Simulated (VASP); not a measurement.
Data:

```
CELL_PARAMETERS angstrom
      4.69327    -8.12898     0.00000
      4.69327     8.12898     0.00000
      0.00000     0.00000    10.01920
ATOMIC_POSITIONS crystal
  Al 0.22222 0.11111 0.25000
  Al 0.11111 0.22222 0.00000
  Al 0.22470 0.11198 0.75319
  Al 0.11768 0.22463 0.50333
  Al 0.22222 0.44444 0.25000
  Al 0.11111 0.55556 0.00000
  Al 0.22416 0.45255 0.75381
  Al 0.11111 0.55556 0.50000
  Al 0.22222 0.77778 0.25000
  Al 0.11111 0.88889 0.00000
  Al 0.22222 0.77778 0.75000
  Al 0.11111 0.88889 0.50000
  Al 0.55556 0.11111 0.25000
  Al 0.44444 0.22222 0.00000
  Al 0.55556 0.11111 0.75000
  Al 0.44212 0.21997 0.49674
  Al 0.55556 0.44444 0.25000
  Al 0.44444 0.55556 0.00000
  Al 0.55054 0.43887 0.75361
  Al 0.44926 0.55508 0.49795
  Al 0.55556 0.77778 0.25000
  Al 0.44444 0.88889 0.00000
  Al 0.55556 0.77778 0.75000
  Al 0.44444 0.88889 0.50000
  Al 0.88889 0.11111 0.25000
  Al 0.77778 0.22222 0.00000
  Al 0.88889 0.11111 0.75000
  Al 0.77778 0.22222 0.50000
  Al 0.88889 0.44444 0.25000
  Al 0.77778 0.55556 0.00000
  Al 0.88889 0.44444 0.75000
  Al 0.77778 0.55556 0.50000
  Al 0.88889 0.77778 0.25000
  Al 0.77778 0.88889 0.00000
  Al 0.88889 0.77778 0.75000
  Al 0.77778 0.88889 0.50000
  N  0.22395 0.11720 0.43678
  N  0.11111 0.22222 0.19100
  N  0.22222 0.11111 0.94100
  N  0.11005 0.22462 0.69094
  N  0.21737 0.44466 0.43711
  N  0.11111 0.55556 0.19100
  N  0.22222 0.44444 0.94100
  N  0.11111 0.55556 0.69100
  N  0.22222 0.77778 0.44100
  N  0.11111 0.88889 0.19100
  N  0.22222 0.77778 0.94100
  N  0.11111 0.88889 0.69100
  N  0.55556 0.11111 0.44100
  N  0.44444 0.22222 0.19100
  N  0.55556 0.11111 0.94100
  N  0.44638 0.22621 0.69165
  N  0.55643 0.44045 0.44584
  N  0.44444 0.55556 0.19100
  N  0.55556 0.44444 0.94100
  N  0.44931 0.55994 0.68641
  N  0.55556 0.77778 0.44100
  N  0.44444 0.88889 0.19100
  N  0.55556 0.77778 0.94100
  N  0.44444 0.88889 0.69100
  N  0.88889 0.11111 0.44100
  N  0.77778 0.22222 0.19100
  N  0.88889 0.11111 0.94100
  N  0.77778 0.22222 0.69100
  N  0.88889 0.44444 0.44100
  N  0.77778 0.55556 0.19100
  N  0.88889 0.44444 0.94100
  N  0.77778 0.55556 0.69100
  N  0.88889 0.77778 0.44100
  N  0.77778 0.88889 0.19100
  N  0.88889 0.77778 0.94100
  N  0.77778 0.88889 0.69100
  H  0.32961 0.33202 0.60204
```
Cell charge +1.

All values below come from PBE GGA, VASP's PBE PAW potentials (set 64) (plane waves; VASP 6.6.1). Numerical set-up: PREC = Normal, LREAL = Auto, ISYM = 0, NELECT = 288.0, EDIFF = 1E-5, 400 eV cut-off, 1×1×1 Γ-centred mesh, Gaussian smearing of 0.050 eV, potentials Al N H.

At this cut-off the stress carries a Pulay error, which pulls relaxed volumes low. The cell is charged, with a uniform compensating background. The supercell is sampled at Γ alone, which is coarse: total energies, pressure and levels can be off, energies of defects by several tenths of an eV.

The ions are relaxed. Predict the relaxed structure.

```
CELL_PARAMETERS angstrom
      4.69327    -8.12898     0.00000
      4.69327     8.12898     0.00000
      0.00000     0.00000    10.01920
ATOMIC_POSITIONS crystal
  Al 0.22426 0.11065 0.24777
  Al 0.11342 0.22356 0.00192
  Al 0.22604 0.09964 0.75721
  Al 0.10751 0.22060 0.48124
  Al 0.22433 0.44729 0.24779
  Al 0.11138 0.55773 0.00144
  Al 0.22608 0.46003 0.75716
  Al 0.11149 0.55659 0.49844
  Al 0.22440 0.77901 0.24987
  Al 0.11132 0.88729 0.00148
  Al 0.22397 0.77881 0.74964
  Al 0.11147 0.88851 0.49847
  Al 0.55725 0.11180 0.24895
  Al 0.44748 0.22336 0.00068
  Al 0.55808 0.11194 0.74873
  Al 0.44520 0.22212 0.49793
  Al 0.55676 0.44516 0.24960
  Al 0.44752 0.55772 0.00063
  Al 0.55630 0.44498 0.75081
  Al 0.44531 0.55679 0.49789
  Al 0.55735 0.77909 0.24895
  Al 0.44658 0.89010 0.99917
  Al 0.55802 0.77973 0.74874
  Al 0.44561 0.88964 0.49903
  Al 0.88778 0.11067 0.24694
  Al 0.77992 0.22404 0.99833
  Al 0.88723 0.11045 0.74878
  Al 0.77806 0.22362 0.49807
  Al 0.88987 0.44545 0.24912
  Al 0.77847 0.55603 0.99993
  Al 0.88893 0.44619 0.74970
  Al 0.77775 0.55568 0.49886
  Al 0.88986 0.77797 0.24917
  Al 0.77998 0.88956 0.99829
  Al 0.88894 0.77637 0.74971
  Al 0.77808 0.88813 0.49810
  N  0.22240 0.11095 0.43961
  N  0.11226 0.22296 0.19298
  N  0.22329 0.11078 0.94402
  N  0.12652 0.23017 0.68622
  N  0.22246 0.44516 0.43962
  N  0.11216 0.55706 0.19144
  N  0.22330 0.44618 0.94397
  N  0.11063 0.55738 0.69060
  N  0.22366 0.77868 0.44125
  N  0.11214 0.88871 0.19145
  N  0.22414 0.77892 0.94067
  N  0.11063 0.88690 0.69060
  N  0.55645 0.11178 0.44086
  N  0.44623 0.22298 0.19113
  N  0.55784 0.11238 0.93965
  N  0.44319 0.22160 0.69099
  N  0.55529 0.44444 0.44125
  N  0.44631 0.55689 0.19111
  N  0.55608 0.44480 0.94121
  N  0.44324 0.55524 0.69104
  N  0.55649 0.77834 0.44084
  N  0.44632 0.88993 0.19049
  N  0.55790 0.77912 0.93965
  N  0.44615 0.88988 0.69057
  N  0.88614 0.10988 0.43895
  N  0.77927 0.22325 0.18939
  N  0.89394 0.11377 0.93775
  N  0.78198 0.22393 0.68989
  N  0.88956 0.44512 0.44068
  N  0.77852 0.55602 0.19096
  N  0.89036 0.44593 0.94048
  N  0.77671 0.55517 0.69046
  N  0.88958 0.77808 0.44071
  N  0.77932 0.88961 0.18938
  N  0.89030 0.77803 0.94049
  N  0.78199 0.89174 0.68989
  H  0.24684 0.29008 0.65059
```
Cell charge +1.

How much energy does the relaxation gain?

The energy (σ→0) changes by -39.9 meV/atom, in 37 ionic steps.

| step | E(σ→0) (eV) | max force (eV/Å) | pressure (GPa) | volume (Å³) |
|---|---|---|---|---|
| 1 | -539.6870 | 2.701 | -4.69 | 764.49 |
| 2 | -540.2189 | 1.571 | -4.79 | 764.49 |
| 3 | -540.3403 | 1.422 | -4.87 | 764.49 |
| 4 | -540.5371 | 1.592 | -4.91 | 764.49 |
| 5 | -540.5629 | 1.653 | -4.90 | 764.49 |
| 6 | -540.7233 | 1.691 | -4.92 | 764.49 |
| 7 | -541.0303 | 1.497 | -4.92 | 764.49 |
| 8 | -541.3026 | 1.736 | -4.92 | 764.49 |
| 9 | -541.4469 | 2.265 | -4.81 | 764.49 |
| 10 | -541.6121 | 2.608 | -4.74 | 764.49 |
| 11 | -541.8543 | 1.813 | -4.40 | 764.49 |
| 12 | -541.8586 | 2.207 | -4.48 | 764.49 |
| 13 | -542.0688 | 1.350 | -4.42 | 764.49 |
| 14 | -542.1387 | 2.336 | -4.31 | 764.49 |
| 15 | -542.2807 | 1.068 | -4.40 | 764.49 |
| 16 | -542.3377 | 1.298 | -4.47 | 764.49 |
| 17 | -542.4220 | 0.848 | -4.46 | 764.49 |
| 18 | -542.4550 | 0.467 | -4.43 | 764.49 |
| 19 | -542.5000 | 0.412 | -4.45 | 764.49 |
| 20 | -542.5082 | 0.396 | -4.47 | 764.49 |
| 21 | -542.5244 | 0.388 | -4.44 | 764.49 |
| 22 | -542.5274 | 0.612 | -4.42 | 764.49 |
| 23 | -542.5380 | 0.364 | -4.45 | 764.49 |
| 24 | -542.5437 | 0.312 | -4.47 | 764.49 |
| 25 | -542.5523 | 0.221 | -4.47 | 764.49 |

The cell is a supercell with a defect, built from AlN (wurtzite): H_i, charge +1. The run is not spin-polarised, so no state with unpaired spins was tried.
